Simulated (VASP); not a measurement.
All values below come from PBE GGA, VASP's PBE PAW potentials (set 64) (plane waves; VASP).

The input files of a VASP run:

POSCAR:
```
ZrS2
11.87280
  0.1572164948  -0.2723069537   0.0000000000
  0.1572164948   0.2723069537   0.0000000000
  0.0000000000   0.0000000000   0.5000000000
Zr S
1 2
Direct
  0.0000000000   0.0000000000   0.0000000000
  0.3333330000   0.6666670000   0.2500000000
  0.6666670000   0.3333330000   0.7500000000
```

**KPOINTS**
```
Automatic mesh
0
Monkhorst-Pack
5 5 3
0 0 0
```

### INCAR
```
! general
SYSTEM   =  ZrS2
PREC     =  Accurate
ENCUT    =  400
LREAL    =  .FALSE.
LASPH    =  .TRUE.

! electronic loop
EDIFF    =  1E-6
NELM     =  100
ALGO     =  Normal
LMAXMIX  =  4

! smearing
ISMEAR   =  0
SIGMA    =  0.05

! functional
GGA      =  PE

! ions
ISIF     =  2

! output
LWAVE    =  .FALSE.
LCHARG   =  .FALSE.
```

POTCAR, in this order: Zr_sv S (PBE.64 set). Program: vasp_std.

Output

File OSZICAR:
```
       N       E                     dE             d eps       ncg     rms          rms(c)
DAV:   1     0.154916502244E+03    0.15492E+03   -0.10779E+04   384   0.114E+03
DAV:   2    -0.155207090859E+02   -0.17044E+03   -0.16731E+03   528   0.286E+02
DAV:   3    -0.235141412237E+02   -0.79934E+01   -0.79828E+01   664   0.610E+01
DAV:   4    -0.236773941039E+02   -0.16325E+00   -0.16323E+00   560   0.746E+00
DAV:   5    -0.236825207427E+02   -0.51266E-02   -0.51266E-02   608   0.991E-01    0.147E+01
DAV:   6    -0.213906612163E+02    0.22919E+01   -0.10089E+01   456   0.169E+01    0.766E+00
DAV:   7    -0.213407192331E+02    0.49942E-01   -0.62745E-01   584   0.483E+00    0.362E+00
DAV:   8    -0.213413488288E+02   -0.62960E-03   -0.96794E-02   528   0.209E+00    0.695E-01
DAV:   9    -0.213429309539E+02   -0.15821E-02   -0.11775E-02   560   0.757E-01    0.467E-01
DAV:  10    -0.213432200460E+02   -0.28909E-03   -0.15846E-03   560   0.294E-01    0.155E-01
DAV:  11    -0.213432321641E+02   -0.12118E-04   -0.18998E-04   496   0.817E-02    0.567E-02
DAV:  12    -0.213432612020E+02   -0.29038E-04   -0.72586E-05   544   0.570E-02    0.261E-02
DAV:  13    -0.213432621308E+02   -0.92882E-06   -0.31296E-06   464   0.115E-02
   1 F= -.21343262E+02 E0= -.21343262E+02  d E =-.653029E-21
```

### OUTCAR
```
------------------------ aborting loop because EDIFF is reached ----------------------------------------
  FORCE on cell =-STRESS in cart. coord.  units (eV):
  Direction    XX          YY          ZZ          XY          YZ          ZX
  --------------------------------------------------------------------------------------
  Total       -1.7385511     -1.7385511     -1.3463679     -0.0000000      0.0000000     -0.0000000
  in kB      -38.8760165    -38.8760156    -30.1063448     -0.0000000      0.0000000     -0.0000000
  external PRESSURE =     -35.9527923 kB  Pullay stress =       0.0000000 kB
  volume of cell :       71.65
      direct lattice vectors                 reciprocal lattice vectors
     1.866600000 -3.233046000  0.000000000     0.267866710 -0.154652919  0.000000000
     1.866600000  3.233046000  0.000000000     0.267866710  0.154652919  0.000000000
     0.000000000  0.000000000  5.936400000     0.000000000  0.000000000  0.168452261
 POSITION                                       TOTAL-FORCE (eV/Angst)
 -----------------------------------------------------------------------------------
      0.00000      0.00000      0.00000         0.000000      0.000000      0.000000
      1.86660      1.07768      1.48410        -0.000000     -0.000000     -0.676500
      1.86660     -1.07768      4.45230         0.000000      0.000000      0.676500
 -----------------------------------------------------------------------------------
    total drift:                               -0.000000     -0.000000      0.000000
  FREE ENERGIE OF THE ION-ELECTRON SYSTEM (eV)
  ---------------------------------------------------
  free  energy   TOTEN  =       -21.3432621308 eV

  energy  without entropy=      -21.3432621308  energy(sigma->0) =      -21.34326213
```
(Selected blocks of OUTCAR.)

The compound is ZrS2 in the 1T layered structure. The cell was not relaxed at this level. The run is one of a series of settings (KPOINTS 5×5×3 Monkhorst-Pack mesh against the base run), some of them coarse on purpose.
